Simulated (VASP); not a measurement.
A cell of SrO (rock salt) near equilibrium:

```xyz
2
Lattice="0.0000 2.6024 2.6024 2.6024 0.0000 2.6024 2.6024 2.6024 0.0000" Properties=species:S:1:pos:R:3 pbc="T T T"
Sr     0.0000     0.0000     0.0000
O      2.6024     2.6024     2.6024
```

These are PBE GGA, VASP's PBE PAW potentials (set 64) (plane waves; VASP) values and carry that method's errors.

```
run               ΔE (meV/atom)    σxx    σyy    σzz  largest shear component, with its sign (GPa)  gap (eV)
----------------  -------------  -----  -----  -----  --------------------------------------------  --------
as it is                    0.0  -0.06  -0.06  -0.06                                          0.00      3.28
after one change            0.7   0.40   1.01   1.01                                          0.00      3.27
```
Stress is in GPa, positive when the cell is compressed; gaps are those on the k-mesh, and 0.00 means metallic.

Q: What was changed between the two runs?
(A) isotropic strain of +4.0 %
(B) biaxial strain of -0.5 % in the yz plane
(C) isotropic strain of +1.0 %
(D) shear strain γ_yz = -0.5 %

A: B, biaxial strain of -0.5 % in the yz plane

The compound is SrO in the rock salt structure.
